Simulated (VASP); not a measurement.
OSZICAR of a VASP run on InN (zinc blende):

File OSZICAR:
```
       N       E                     dE             d eps       ncg     rms          rms(c)
DAV:   1     0.112154129041E+03    0.11215E+03   -0.96538E+03   754   0.190E+03
DAV:   2    -0.263288610753E+02   -0.13848E+03   -0.13197E+03   839   0.399E+02
DAV:   3    -0.378594437726E+02   -0.11531E+02   -0.11388E+02   919   0.116E+02
DAV:   4    -0.382068722124E+02   -0.34743E+00   -0.34657E+00   886   0.212E+01
DAV:   5    -0.382222699565E+02   -0.15398E-01   -0.15397E-01  1037   0.410E+00    0.112E+01
DAV:   6    -0.316631532633E+02    0.65591E+01   -0.70645E+00  1131   0.723E+01    0.577E+00
DAV:   7    -0.318636270031E+02   -0.20047E+00   -0.81104E-01   889   0.162E+01    0.335E+00
DAV:   8    -0.319380639171E+02   -0.74437E-01   -0.38557E-01   914   0.927E+00    0.157E+00
DAV:   9    -0.318155340733E+02    0.12253E+00   -0.17187E-01   759   0.679E+00    0.467E-01
DAV:  10    -0.319104808681E+02   -0.94947E-01   -0.59619E-02   762   0.290E+00    0.355E-01
DAV:  11    -0.319067951040E+02    0.36858E-02   -0.37214E-03   839   0.634E-01    0.204E-01
DAV:  12    -0.319104524583E+02   -0.36574E-02   -0.41293E-03   859   0.146E+00    0.188E-01
DAV:  13    -0.319108189726E+02   -0.36651E-03   -0.67016E-04   839   0.644E-01    0.379E-02
DAV:  14    -0.319110339248E+02   -0.21495E-03   -0.15194E-04   807   0.172E-01    0.190E-02
DAV:  15    -0.319111407213E+02   -0.10680E-03   -0.46964E-05   764   0.130E-01    0.132E-02
DAV:  16    -0.319111674308E+02   -0.26709E-04   -0.47170E-06   832   0.272E-02    0.107E-02
DAV:  17    -0.319111766127E+02   -0.91820E-05   -0.14786E-06   652   0.156E-02    0.687E-03
DAV:  18    -0.319111917129E+02   -0.15100E-04   -0.70751E-06   764   0.431E-02    0.214E-03
DAV:  19    -0.319111926585E+02   -0.94554E-06   -0.37730E-07   497   0.961E-03
   1 F= -.31911193E+02 E0= -.31911117E+02  d E =-.319112E+02
       N       E                     dE             d eps       ncg     rms          rms(c)
DAV:   1    -0.320421715231E+02   -0.13098E+00   -0.34779E+00   919   0.503E+01    0.293E+00
DAV:   2    -0.319239694314E+02    0.11820E+00   -0.25668E-01   939   0.133E+01    0.812E-01
DAV:   3    -0.319114455988E+02    0.12524E-01   -0.37030E-02   919   0.697E+00    0.300E-01
DAV:   4    -0.319111370332E+02    0.30857E-03   -0.11510E-02  1149   0.217E+00    0.674E-01
DAV:   5    -0.319107340677E+02    0.40297E-03   -0.67135E-04   961   0.407E-01    0.924E-01
DAV:   6    -0.319107140938E+02    0.19974E-04   -0.10402E-03   779   0.342E-01    0.106E-01
DAV:   7    -0.319110116026E+02   -0.29751E-03   -0.69763E-05   829   0.887E-02    0.860E-02
DAV:   8    -0.319110644413E+02   -0.52839E-04   -0.48722E-06   928   0.273E-02    0.923E-02
DAV:   9    -0.319111862671E+02   -0.12183E-03   -0.51691E-05   764   0.108E-01    0.176E-01
DAV:  10    -0.319111943909E+02   -0.81239E-05   -0.16907E-05   764   0.538E-02    0.113E-01
DAV:  11    -0.319111969343E+02   -0.25434E-05   -0.44390E-06   769   0.348E-02    0.505E-02
DAV:  12    -0.319111963579E+02    0.57643E-06   -0.69464E-07   540   0.157E-02
   2 F= -.31911196E+02 E0= -.31911121E+02  d E =-.369939E-05
       N       E                     dE             d eps       ncg     rms          rms(c)
DAV:   1    -0.319478722427E+02   -0.36675E-01   -0.84740E-01   919   0.240E+01    0.156E+00
DAV:   2    -0.319172548514E+02    0.30617E-01   -0.66519E-02   949   0.699E+00    0.399E-01
DAV:   3    -0.319140647908E+02    0.31901E-02   -0.86952E-03   914   0.334E+00    0.168E-01
DAV:   4    -0.319140777078E+02   -0.12917E-04   -0.27127E-03  1115   0.105E+00    0.342E-01
DAV:   5    -0.319138865963E+02    0.19111E-03   -0.19983E-04   778   0.206E-01    0.497E-01
DAV:   6    -0.319139824734E+02   -0.95877E-04   -0.30384E-04   764   0.192E-01    0.459E-02
DAV:   7    -0.319140648817E+02   -0.82408E-04   -0.24330E-05   834   0.559E-02    0.408E-02
DAV:   8    -0.319140684183E+02   -0.35366E-05   -0.63397E-07   587   0.959E-03    0.447E-02
DAV:   9    -0.319141153022E+02   -0.46884E-04   -0.19166E-05   754   0.647E-02    0.477E-02
DAV:  10    -0.319141161923E+02   -0.89015E-06   -0.33241E-06   764   0.284E-02
   3 F= -.31914116E+02 E0= -.31914041E+02  d E =-.292353E-02
```

### Question
Which electronic solver shows in the log?

### Answer
It is blocked Davidson (ALGO = Normal, or the opening steps of other solvers). The INCAR had ALGO = Normal.

### Question
Can the final energy be trusted as converged?

### Answer
The run converged. It stopped with EDIFF = 1E-6, NELM = 100, NSW = 60 and EDIFFG = -0.01 after 3 ionic steps (r2SCAN meta-GGA, plane waves, VASP's PBE PAW potentials (set 64)).

The compound is InN in the zinc blende structure, a metastable form; wurtzite is the usual one. This run relaxes it. Symmetry was kept, so distortions that lower it aren't found.
